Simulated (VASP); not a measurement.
Computed with PBE GGA, VASP's PBE PAW potentials (set 64) (plane waves; VASP).

The input files of a VASP run:

**POSCAR**
```
MnAs
1
    3.6466952607     0.0000000000     0.0000000000
   -1.8233476303     3.1581308458     0.0000000000
    0.0000000000     0.0000000000    10.9820549776
Mn As
4 4
Direct
  0.0000000000   0.0000000000   0.0000000000
  0.0000000000   0.0000000000   0.5000000000
  0.0000000000   0.0000000000   0.2500000000
  0.0000000000   0.0000000000   0.7500000000
  0.6666670000   0.3333330000   0.3750000000
  0.6666670000   0.3333330000   0.8750000000
  0.3333330000   0.6666670000   0.1250000000
  0.3333330000   0.6666670000   0.6250000000
```

INCAR:
```
SYSTEM = MnAs
PREC = Accurate; ENCUT = 400; LREAL = F
LASPH = T
EDIFF = 1E-6; NELM = 100; ALGO = Normal
LMAXMIX = 4
ISMEAR = 0; SIGMA = 0.05
GGA = PE
ISPIN = 2
ISIF = 2
LWAVE = F; LCHARG = F; LORBIT = 11
```

File KPOINTS:
```
Automatic mesh
0
Gamma
10 10 3
0 0 0
```

POTCAR, in this order: Mn_pv As (PBE.64 set). Program: vasp_std. The run starts from an antiferromagnetic order, with moments of 2.9, -2.9, 2.9 and -2.9 μB on the Mn atoms in the POSCAR's order and zero on As.

Output of the run:

File OSZICAR:
```
       N       E                     dE             d eps       ncg     rms          rms(c)
DAV:   1     0.719005773021E+03    0.71901E+03   -0.34615E+04  5544   0.155E+03
DAV:   2     0.102175511591E+02   -0.70879E+03   -0.69354E+03  4971   0.468E+02
DAV:   3    -0.587340138749E+02   -0.68952E+02   -0.67063E+02  6487   0.141E+02
DAV:   4    -0.618365372760E+02   -0.31025E+01   -0.30486E+01  5776   0.274E+01
DAV:   5    -0.619042554051E+02   -0.67718E-01   -0.67407E-01  5963   0.457E+00    0.253E+01
DAV:   6    -0.636944790599E+02   -0.17902E+01   -0.15342E+02  6424   0.781E+01    0.290E+01
DAV:   7    -0.562335987204E+02    0.74609E+01   -0.60626E+01  6365   0.535E+01    0.702E+00
DAV:   8    -0.565854114505E+02   -0.35181E+00   -0.32710E+00  5735   0.750E+00    0.432E+00
DAV:   9    -0.565134530242E+02    0.71958E-01   -0.85721E-01  6233   0.614E+00    0.154E+00
DAV:  10    -0.565167449818E+02   -0.32920E-02   -0.72213E-02  5509   0.133E+00    0.832E-01
DAV:  11    -0.565235211730E+02   -0.67762E-02   -0.24506E-02  5601   0.108E+00    0.307E-01
DAV:  12    -0.565255990817E+02   -0.20779E-02   -0.33031E-03  5794   0.267E-01    0.148E-01
DAV:  13    -0.565257484915E+02   -0.14941E-03   -0.15479E-03  6324   0.189E-01    0.699E-02
DAV:  14    -0.565257763656E+02   -0.27874E-04   -0.18359E-04  6087   0.669E-02    0.338E-02
DAV:  15    -0.565257857392E+02   -0.93736E-05   -0.33231E-05  6724   0.329E-02    0.161E-02
DAV:  16    -0.565257870922E+02   -0.13530E-05   -0.10830E-05  5067   0.132E-02    0.569E-03
DAV:  17    -0.565257868559E+02    0.23632E-06   -0.22348E-06  3888   0.652E-03
   1 F= -.56525787E+02 E0= -.56520245E+02  d E =-.110831E-01  mag=    -0.0000
```

### OUTCAR
```
------------------------ aborting loop because EDIFF is reached ----------------------------------------
  FORCE on cell =-STRESS in cart. coord.  units (eV):
  Direction    XX          YY          ZZ          XY          YZ          ZX
  --------------------------------------------------------------------------------------
  Total       -0.5433054     -0.5433055     -0.2096752     -0.0000000     -0.0000000      0.0000000
  in kB       -6.8824238     -6.8824243     -2.6561005     -0.0000000     -0.0000000      0.0000000
  external PRESSURE =      -5.4736495 kB  Pullay stress =       0.0000000 kB
  volume of cell :      126.48
      direct lattice vectors                 reciprocal lattice vectors
     3.646695261  0.000000000  0.000000000     0.274220885  0.158321496  0.000000000
    -1.823347630  3.158130846  0.000000000     0.000000000  0.316642992  0.000000000
     0.000000000  0.000000000 10.982054978     0.000000000  0.000000000  0.091057639
 POSITION                                       TOTAL-FORCE (eV/Angst)
 -----------------------------------------------------------------------------------
      0.00000      0.00000      0.00000        -0.000000     -0.000000     -0.105480
      0.00000      0.00000      5.49103        -0.000000     -0.000000     -0.105480
      0.00000      0.00000      2.74551        -0.000000     -0.000000      0.105480
      0.00000      0.00000      8.23654        -0.000000     -0.000000      0.105480
      1.82335      1.05271      4.11827         0.000000     -0.000000     -0.000000
      1.82335      1.05271      9.60930         0.000000     -0.000000     -0.000000
     -0.00000      2.10542      1.37276        -0.000000      0.000000     -0.000000
     -0.00000      2.10542      6.86378        -0.000000      0.000000     -0.000000
 -----------------------------------------------------------------------------------
    total drift:                               -0.000001      0.000001      0.000000
  FREE ENERGIE OF THE ION-ELECTRON SYSTEM (eV)
  ---------------------------------------------------
  free  energy   TOTEN  =       -56.5257868559 eV

  energy  without entropy=      -56.5147037136  energy(sigma->0) =      -56.52024528

 total charge

# of ion       s       p       d       tot
------------------------------------------
    1        0.291   6.273   5.122  11.686
    2        0.291   6.273   5.122  11.686
    3        0.291   6.273   5.122  11.686
    4        0.291   6.273   5.122  11.686
    5        1.209   1.553   0.063   2.824
    6        1.209   1.553   0.063   2.824
    7        1.215   1.531   0.065   2.812
    8        1.215   1.531   0.065   2.812
--------------------------------------------------
tot          6.014  31.259  20.743  58.016

 magnetization (x)

# of ion       s       p       d       tot
------------------------------------------
    1        0.033   0.029   2.773   2.835
    2       -0.033  -0.029  -2.773  -2.835
    3        0.033   0.029   2.773   2.835
    4       -0.033  -0.029  -2.773  -2.835
    5        0.000   0.000   0.000   0.000
    6        0.000   0.000   0.000   0.000
    7        0.001  -0.112   0.007  -0.105
    8       -0.001   0.112  -0.007   0.105
--------------------------------------------------
tot          0.000  -0.000  -0.000  -0.000
```
(Selected blocks of OUTCAR.)

The Mn layers are ordered up, up, down, down along c. This order was set by hand and isn't the ground state of real MnAs, which is a ferromagnet at low temperature.

The structure comes from a computed database's MnAs entry (P6_3/mmc); how it stands against other phases isn't given here. It was relaxed beforehand, but isn't at rest in this magnetic order: forces of 0.105 eV/Å on Mn and a stress remain.
